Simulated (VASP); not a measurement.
Output of a VASP run:

OSZICAR:
```
       N       E                     dE             d eps       ncg     rms          rms(c)
DAV:   1     0.112167827401E+03    0.11217E+03   -0.83276E+03  1222   0.120E+03
DAV:   2     0.908284908014E+00   -0.11126E+03   -0.10489E+03  1362   0.273E+02
DAV:   3    -0.445437038419E+01   -0.53627E+01   -0.53249E+01  1427   0.611E+01
DAV:   4    -0.448692172448E+01   -0.32551E-01   -0.32547E-01  1342   0.499E+00
DAV:   5    -0.448710842553E+01   -0.18670E-03   -0.18669E-03  1432   0.361E-01    0.555E+00
DAV:   6    -0.413205861181E+01    0.35505E+00   -0.81095E-01  1748   0.135E+01    0.457E+00
DAV:   7    -0.412687878375E+01    0.51798E-02   -0.12495E-01  1277   0.287E+00    0.239E+00
DAV:   8    -0.412583711482E+01    0.10417E-02   -0.12991E-02  1322   0.159E+00    0.184E-01
DAV:   9    -0.412558219192E+01    0.25492E-03   -0.21821E-03  1432   0.685E-01    0.548E-02
DAV:  10    -0.412560887812E+01   -0.26686E-04   -0.19620E-04  1287   0.171E-01    0.368E-02
DAV:  11    -0.412562231179E+01   -0.13434E-04   -0.30325E-05  1322   0.571E-02    0.993E-03
DAV:  12    -0.412562405377E+01   -0.17420E-05   -0.57018E-06  1277   0.201E-02    0.639E-03
DAV:  13    -0.412562438437E+01   -0.33061E-06   -0.40104E-07  1342   0.508E-03    0.316E-03
DAV:  14    -0.412562431880E+01    0.65570E-07   -0.95215E-08  1098   0.186E-03
   1 F= -.41256243E+01 E0= -.41256851E+01  d E =0.182480E-03
```

OUTCAR:
```
------------------------ aborting loop because EDIFF is reached ----------------------------------------
  FORCE on cell =-STRESS in cart. coord.  units (eV):
  Direction    XX          YY          ZZ          XY          YZ          ZX
  --------------------------------------------------------------------------------------
  Total       -0.8845598     -0.8845598     -0.8845598      0.0000000     -0.0000000      0.0000000
  in kB      -21.6809142    -21.6809142    -21.6809142      0.0000000     -0.0000000      0.0000000
  external PRESSURE =     -21.6809142 kB  Pullay stress =       0.0000000 kB
  volume of cell :       65.37
      direct lattice vectors                 reciprocal lattice vectors
     0.000000000  3.197250954  3.197250954    -0.156384346  0.156384346  0.156384346
     3.197250954  0.000000000  3.197250954     0.156384346 -0.156384346  0.156384346
     3.197250954  3.197250954  0.000000000     0.156384346  0.156384346 -0.156384346
  FREE ENERGIE OF THE ION-ELECTRON SYSTEM (eV)
  ---------------------------------------------------
  free  energy   TOTEN  =        -4.1256243188 eV

  energy  without entropy=       -4.1258067993  energy(sigma->0) =       -4.12568515
```
(Selected blocks of OUTCAR.)

**POSCAR**
```
HgSe
1
    0.0000000000     3.1972509539     3.1972509539
    3.1972509539     0.0000000000     3.1972509539
    3.1972509539     3.1972509539     0.0000000000
Hg Se
1 1
Direct
  0.0000000000   0.0000000000   0.0000000000
  0.2500000000   0.2500000000   0.2500000000
```

### Question
Reconstruct the remaining input files.

### Answer
Several could match; the one computed here: the input of the run itself, PW91 GGA, plane waves, VASP's PBE PAW potentials (set 64).

**KPOINTS**
```
kpoints
0
G
  10 10 10
```

INCAR:
```
! general
SYSTEM  = HgSe
PREC    = Accurate
ENCUT   = 520   ! plane-wave cut-off (eV)
LREAL   = .FALSE.   ! projection in real space or not
LASPH   = .TRUE.

! electronic loop
EDIFF   = 1E-7
NELM    = 100   ! most electronic steps
ALGO    = Normal   ! blocked Davidson
LMAXMIX = 6

! smearing
ISMEAR  = 1   ! Methfessel-Paxton
SIGMA   = 0.1

! functional
GGA     = 91   ! PW91

! ions
ISIF    = 2

! output
LWAVE   = .FALSE.
LCHARG  = .FALSE.
```

POTCAR, in this order: Hg Se (PBE.64 set). Program: vasp_std.

The compound is HgSe in the zinc blende structure. This cell is one point of a volume scan, at 1.06 of the reference volume.
